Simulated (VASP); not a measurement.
# C₂F₂: screened Coulomb integrals of an active space by constrained RPA

C₂F₂, molecule in box, 4 atoms in the cell.

| Functional | Screened Coulomb integral, mean over all pairs of target states (eV) | Bare Coulomb integral, mean over all pairs (eV) | Time (s) |
|---|---|---|---|
| LDA | 7.16 | 8.98 | 44 |
| PBE | 7.07 | 8.88 | 45 |
| r2SCAN | 7.21 | 8.90 | 66 |
| PBE0 | 7.30 | 8.80 | 58 |
| HSE06 | 7.24 | 8.84 | 67 |

Limits: the cutoff lies under the usual one of these potentials, so the numbers hold a basis-set error; states of equal energy are mixed arbitrarily, so only means over all pairs are fixed, not single integrals; state 3 reaches far out, so the box's size bears on the integrals with it; the molecule sits in a small periodic box, and no larger one was tried.

## Input of the first row

INCAR.step1:
```
ALGO = Normal
EDIFF = 1E-7
ENCUT = 420
GGA = CA
ISMEAR = -1
LASPH = T
LCHARG = F
LWAVE = T
NELM = 150
PREC = Accurate
SIGMA = 0.02
```

INCAR.step2, as INCAR.step1 but for:
```
- ALGO = Normal
- NELM = 150
+ ALGO = Exact
+ LOPTICS = T
+ NBANDS = 131
+ NELM = 1
```

INCAR.step3:
```
ALGO = CRPA
ENCUT = 420
ENCUTGW = 90
GGA = CA
ISMEAR = -1
LASPH = T
LCHARG = F
LOCALIZED_BASIS = BLOCH
LWAVE = F
NBANDS = 132
NCRPA_BANDS = 10 11 12
NTARGET_STATES = 10 11 12
PREC = Accurate
PRECFOCK = Fast
SIGMA = 0.02
```

KPOINTS:
```
k-points
0
Gamma
  1 1 1
```

POSCAR:
```
CF
1.0
    5.3000000000      0.0000000000      0.0000000000
    0.0000000000      5.2900000000      0.0000000000
    0.0000000000      0.0000000000      8.7200000000
F C
2 2
Direct
    0.4716509400      0.5270510400      0.7130619300
    0.5283490600      0.4729489600      0.2869380700
    0.4910283000      0.5085633300      0.5674655900
    0.5089717000      0.4914366700      0.4325344100
```

Commands (each step's output is kept before the next begins):
```
cat potpaw_LDA.64/F_GW/POTCAR potpaw_LDA.64/C_GW/POTCAR > POTCAR
cp INCAR.step1 INCAR
mpirun -np 4 vasp_std > vasp.out
cp INCAR.step2 INCAR
mpirun -np 4 vasp_std > vasp.out
cp INCAR.step3 INCAR
mpirun -np 4 vasp_std > vasp.out
```

Changes of the last row against the first:
```
(all steps)
- GGA = CA
+ GGA = PE
+ LHFCALC = True
+ HFSCREEN = 0.2
- cat potpaw_LDA.64/F_GW/POTCAR potpaw_LDA.64/C_GW/POTCAR > POTCAR
+ cat potpaw_PBE.64/F_GW/POTCAR potpaw_PBE.64/C_GW/POTCAR > POTCAR
```

VASP 6.6.1 took 44 s on 4 cores (AMD EPYC 9R45 (Zen 5)), a shared host.
